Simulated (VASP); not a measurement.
# SnGeH2 in VASP: notebook, part 2 of 2

VASP 6.6.1. The steps go on from the part before.

## (3) Relaxation of the atoms, PBE+D3(BJ) (biaxial strain +0.040, atoms relaxed)

File INCAR:

```
  PREC = Accurate
  ENCUT = 520
  EDIFF = 1E-7
  ISMEAR = 0
  SIGMA = 0.02
  LREAL = F
  LASPH = T
  NELM = 100
  ALGO = Fast
  ISIF = 2
  LWAVE = F
  LCHARG = F
  LDIPOL = T
  IDIPOL = 3
  DIPOL = 0.5 0.5 0.499
  GGA = PE
  IVDW = 12
  IBRION = 2
  NSW = 60
  EDIFFG = -0.01
```

File KPOINTS:

```
regular mesh
0
Gamma
  9 9 1
```

File POSCAR:

```
SnGeH2
1.0
    4.5401365050      0.0000000000      0.0000000000
   -2.2700682525      3.9318735499      0.0000000000
    0.0000000000      0.0000000000     32.0000000000
Ge Sn H
1 1 2
Direct
    0.3333333333      0.6666666667      0.5122234139
    0.6666666667      0.3333333333      0.4876396366
    0.3333333333      0.6666666667      0.5607365158
    0.6666666667      0.3333333333      0.4334629338
```

Potentials or basis: VASP PAW PBE potentials, release 64 (Ge_d, Sn_d, H).

Run with:

```bash
$ cat potpaw_PBE.64/Ge_d/POTCAR potpaw_PBE.64/Sn_d/POTCAR potpaw_PBE.64/H/POTCAR > POTCAR
$ mpirun -np 1 vasp_std > vasp.out
```

OUTCAR:

```text
PREC = Accurate
   ENCUT = 520
   EDIFF = 1E-7
   ISMEAR = 0
   LREAL = F
   LASPH = T
   NELM = 100
   ISIF = 2
   GGA = PE
   IVDW = 12
   IBRION = 2
   NSW = 60
   EDIFFG = -0.01
 IVDW          = 12

 ion  position               nearest neighbor table
   1  0.333  0.667  0.512-   3 1.55   2 2.74   2 2.74   2 2.74
   2  0.667  0.333  0.488-   4 1.73   1 2.74   1 2.74   1 2.74
   3  0.333  0.667  0.561-   1 1.55
   4  0.667  0.333  0.433-   2 1.73

  LATTYP: Found a hexagonal cell.
 ALAT       =     4.5401365050
 C/A-ratio  =     7.0482462289

  Lattice vectors:

 A1 = (   4.5401365050,   0.0000000000,   0.0000000000)
 A2 = (  -2.2700682525,   3.9318735499,   0.0000000000)
 A3 = (   0.0000000000,   0.0000000000,  32.0000000000)

Analysis of symmetry for initial positions (statically):
=====================================================================
 Subroutine PRICEL returns:
 Original cell was already a primitive cell.

 Routine SETGRP: Setting up the symmetry group for a
 hexagonal supercell.

 Subroutine GETGRP returns: Found  6 space group operations
 (whereof  6 operations were pure point group operations)
 out of a pool of 24 trial point group operations.

The static configuration has the point symmetry C_3v.

Analysis of symmetry for dynamics (positions and initial velocities):
=====================================================================
 Subroutine PRICEL returns:
 Original cell was already a primitive cell.

 Routine SETGRP: Setting up the symmetry group for a
 hexagonal supercell.

 Subroutine GETGRP returns: Found  6 space group operations
 (whereof  6 operations were pure point group operations)
 out of a pool of 24 trial point group operations.

The dynamic configuration has the point symmetry C_3v.

 Subroutine INISYM returns: Found  6 space group operations
 (whereof  6 operations are pure point group operations),
 and found     1 'primitive' translations

----------------------------------------------------------------------------------------

                                     Primitive cell

  volume of cell :     571.2398

  direct lattice vectors                    reciprocal lattice vectors
     4.540136505  0.000000000  0.000000000     0.220257695  0.127165839  0.000000000
    -2.270068253  3.931873550  0.000000000     0.000000000  0.254331679  0.000000000
     0.000000000  0.000000000 32.000000000     0.000000000  0.000000000  0.031250000

  length of vectors
     4.540136505  4.540136505 32.000000000     0.254331679  0.254331679  0.031250000

  position of ions in fractional coordinates (direct lattice)
     0.333333333  0.666666667  0.512223414
     0.666666667  0.333333333  0.487639637
     0.333333333  0.666666667  0.560736516
     0.666666667  0.333333333  0.433462934

  ion indices of the primitive-cell ions
   primitive index   ion index
                 1           1
                 2           2
                 3           3
                 4           4

----------------------------------------------------------------------------------------

 KPOINTS: regular mesh

Automatic generation of k-mesh.
 Grid dimensions read from file:
 generate k-points for:    9    9    1

 Generating k-lattice:

[... 45 lines left out ...]
   LASPH  =      T    aspherical Exc in radial PAW
   ENCUT  =  520.0 eV  38.22 Ry    6.18 a.u.   8.44  8.44 59.50*2*pi/ulx,y,z
   NELM   =    100;   NELMIN=  2; NELMDL= -5     # of ELM steps
   EDIFF  = 0.1E-06   stopping-criterion for ELM
   LREAL  =      F    real-space projection
   EDIFFG = -.1E-01   stopping-criterion for IOM
   NSW    =     60    number of steps for IOM
   IBRION =      2    ionic relax: 0-MD 1-quasi-New 2-CG
   NFREE  =      1    steps in history (QN), initial steepest desc. (CG)
   ISIF   =      2    stress and relaxation
   ISYM   =      2    0-nonsym 1-usesym 2-fastsym
   POTIM  = 0.5000    time-step for ionic-motion
   TEBEG  =    0.0;   TEEND  =   0.0 temperature during run
   PSTRESS=    0.0 pullay stress
   NELECT =      30.0000    total number of electrons
   NUPDOWN=      -1.0000    fix difference up-down
   EMIN   =  10.00;   EMAX   =-10.00  energy-range for DOS
   EFERMI =   0.00;   METHOD = LEGACY
   ISMEAR =     0;   SIGMA  =   0.02  broadening in eV -4-tet -1-fermi 0-gaus
   EFERMI_NEDOS =   21; number of points for ismear=-14 and -15
   IALGO  =     68    algorithm
   IMIX   =      4    mixing-type and parameters
     AMIX     =   0.40;   BMIX     =  1.00
     AMIX_MAG =   1.60;   BMIX_MAG =  1.00
  volume/ion in A,a.u.               =     142.81       963.73
  Fermi-wavevector in a.u.,A,eV,Ry     =   0.613069  1.158532  5.113793  0.375853
  Thomas-Fermi vector in A             =   1.669585
   LORBIT       =      0    0 simple, 1 ext, 2 COOP (PROOUT), +10 PAW based schemes
   GGA     = PE    functional components
   LHFCALC =     F    Hartree Fock is set to
   AEXX    =    0.0000 exact exchange contribution
   IVDW    =    12    specifies the selected vdW correction
   LEPSILON=     F    determine dielectric tensor
   LRPA    =     F    only Hartree local field effects (RPA)
 conjugate gradient relaxation of ions
 non-spin polarized calculation
 RMM-DIIS sequential band-by-band and
 Gauss-broadening in eV      SIGMA  =   0.02
  energy-cutoff  :      520.00
  volume of cell :      571.24
 maximum number of plane-waves:     15497
 NGX is ok and might be reduce to    36
   NGX = 17   NGY = 17   NGZ =119

 dipolmoment           0.000000      0.000000      0.001815 electrons x Angstroem

--------------------------------------- Ionic step        1  -------------------------------------------

 number of electron      30.0000006 magnetization

 Free energy of the ion-electron system (eV)
  ---------------------------------------------------
  ext. energy  EPLUGINS =         0.00000000
  ---------------------------------------------------
  free energy    TOTEN  =       -14.40934923 eV

  energy without entropy =      -14.40934923  energy(sigma->0) =      -14.40934923

------------------------ aborting loop because EDIFF is reached ----------------------------------------

 Edisp (eV)   -0.30967

 E8    (eV) :    -0.1402
[... 245 lines left out ...]
 number of electron      30.0000008 magnetization

------------------------ aborting loop because EDIFF is reached ----------------------------------------

 vacuum level on the upper side and lower side of the slab       (xc-potential included)        -0.120        -0.002

 Edisp (eV)   -0.31078

 E8    (eV) :    -0.1407

  FORCE on cell =-STRESS in cart. coord.  units (eV):
  Direction    XX          YY          ZZ          XY          YZ          ZX
  --------------------------------------------------------------------------------------
  -------------------------------------------------------------------------------------
  Total      -1.76064    -1.76064     0.01304     0.00000    -0.00000     0.00000
  in kB      -4.93814    -4.93814     0.03658     0.00000    -0.00000     0.00000
  external pressure =       -3.28 kB  Pullay stress =        0.00 kB
[... 25 lines left out ...]
--------------------------------------- Ionic step        8  -------------------------------------------

 number of electron      30.0000010 magnetization

 dipolmoment           0.000000      0.000000     -0.019342 electrons x Angstroem

 Free energy of the ion-electron system (eV)
  ---------------------------------------------------
  ext. energy  EPLUGINS =         0.00000000
  ---------------------------------------------------
  free energy    TOTEN  =       -14.41953550 eV

  energy without entropy =      -14.41953550  energy(sigma->0) =      -14.41953550

 E-fermi :  -4.0181     XC(G=0):  -1.5082

 val. band max:       -4.1474948134   @ k =   0.0000   0.0000   0.0000
 cond. band min:      -3.9258500257   @ k =   0.0000   0.0000   0.0000
 fundamental gap:      0.2216447877
 Fermi energy:        -4.0180514944

 k-point     1 :       0.0000    0.0000    0.0000
  band No.  band energies     occupation
      1     -27.9394      2.00000
      2     -27.9394      2.00000
      3     -27.9090      2.00000
      4     -27.8750      2.00000
      5     -27.8750      2.00000
      6     -24.8711      2.00000
[... 253 lines left out ...]
     18       0.3269      0.00000
     19       1.1693      0.00000

------------------------ aborting loop because EDIFF is reached ----------------------------------------

 vacuum level on the upper side and lower side of the slab       (xc-potential included)        -0.103         0.090

 Edisp (eV)   -0.31071

 E8    (eV) :    -0.1407

  FORCE on cell =-STRESS in cart. coord.  units (eV):
  Direction    XX          YY          ZZ          XY          YZ          ZX
  --------------------------------------------------------------------------------------
  -------------------------------------------------------------------------------------
  Total      -1.77233    -1.77233    -0.04595    -0.00000    -0.00000     0.00000
  in kB      -4.97092    -4.97092    -0.12888    -0.00000    -0.00000     0.00000
  external pressure =       -3.36 kB  Pullay stress =        0.00 kB
[... 19 lines left out ...]
  FREE ENERGIE OF THE ION-ELECTRON SYSTEM (eV)
  ---------------------------------------------------
  free  energy   TOTEN  =       -14.7302409072 eV

  energy  without entropy=      -14.7302409072  energy(sigma->0) =      -14.73024091

 reached required accuracy - stopping structural energy minimisation

 vacuum level on the upper side and lower side of the slab         0.934         1.131
```

OSZICAR:

```text
N       E                     dE             d eps       ncg     rms          rms(c)
DAV:   1     0.159225764188E+03    0.15923E+03   -0.13367E+04   576   0.123E+03
DAV:   2    -0.256410824545E+00   -0.15948E+03   -0.15554E+03   642   0.263E+02
DAV:   3    -0.145755594485E+02   -0.14319E+02   -0.14231E+02   610   0.102E+02
[... 105 lines left out ...]
RMM:   3    -0.144195308044E+02   -0.31324E-04   -0.33321E-04   639   0.179E-01    0.790E-03
RMM:   4    -0.144195345065E+02   -0.37021E-05   -0.35113E-05   680   0.584E-02    0.678E-03
RMM:   5    -0.144195354733E+02   -0.96681E-06   -0.55182E-06   612   0.261E-02    0.365E-03
RMM:   6    -0.144195354751E+02   -0.17862E-08   -0.16767E-06   527   0.133E-02    0.142E-03
RMM:   7    -0.144195355026E+02   -0.27456E-07   -0.24280E-07   374   0.627E-03
   8 F= -.14730241E+02 E0= -.14730241E+02  d E =-.498898E-03
```

CONTCAR:

```text
SnGeH2
   1.00000000000000
     4.5401365050000004    0.0000000000000000    0.0000000000000000
    -2.2700682525000002    3.9318735499000002    0.0000000000000000
     0.0000000000000000    0.0000000000000000   32.0000000000000000
  Ge              Sn              H
     1     1     2
Direct
     0.3333333332999970    0.6666666667000030    0.5111411919130968
     0.6666666667000030    0.3333333332999970    0.4887207815171485
     0.3333333332999970    0.6666666667000030    0.5597746159056192
     0.6666666667000030    0.3333333332999970    0.4344259107641429

  0.00000000E+00  0.00000000E+00  0.00000000E+00
  0.00000000E+00  0.00000000E+00  0.00000000E+00
  0.00000000E+00  0.00000000E+00  0.00000000E+00
  0.00000000E+00  0.00000000E+00  0.00000000E+00
```

Run time: 10 min. Hardware: 1 thread of Intel Xeon 6975P-C (Granite Rapids), shared host; peak memory 0.82 GiB.

Results:

```
Free energy                : -14.7302 eV
Energy gained by relaxing  : 2.8 meV/atom
Ionic steps                : 8
Band gap on the k mesh     : 0.22 eV, direct
Dispersion energy per atom : -0.078 eV
```

The path:
| step | energy change (eV) | largest force (eV/Å) | pressure (GPa) |
| --- | --- | --- | --- |
| 1 | 0.0000 | 0.3508 | -0.39 |
| 2 | -0.0053 | 0.2118 | -0.43 |
| 3 | -0.0053 | 0.1918 | -0.42 |
| 4 | -0.0079 | 0.1373 | -0.41 |
| 5 | -0.0107 | 0.0974 | -0.35 |
| 6 | -0.0107 | 0.0905 | -0.35 |
| 7 | -0.0110 | 0.0646 | -0.33 |
| 8 | -0.0112 | 0.0005 | -0.34 |

Final structure:
```yaml
crystal:
  lattice:
    - [4.54014, 0.00000, 0.00000]
    - [-2.27007, 3.93187, 0.00000]
    - [0.00000, 0.00000, 32.00000]
  atoms:
    - { symbol: Ge, position: [0.33333, 0.66667, 0.51114] }
    - { symbol: Sn, position: [0.66667, 0.33333, 0.48872] }
    - { symbol: H, position: [0.33333, 0.66667, 0.55977] }
    - { symbol: H, position: [0.66667, 0.33333, 0.43443] }
```

Caveat: spin-orbit coupling is left out, which moves the levels of the heavy elements.
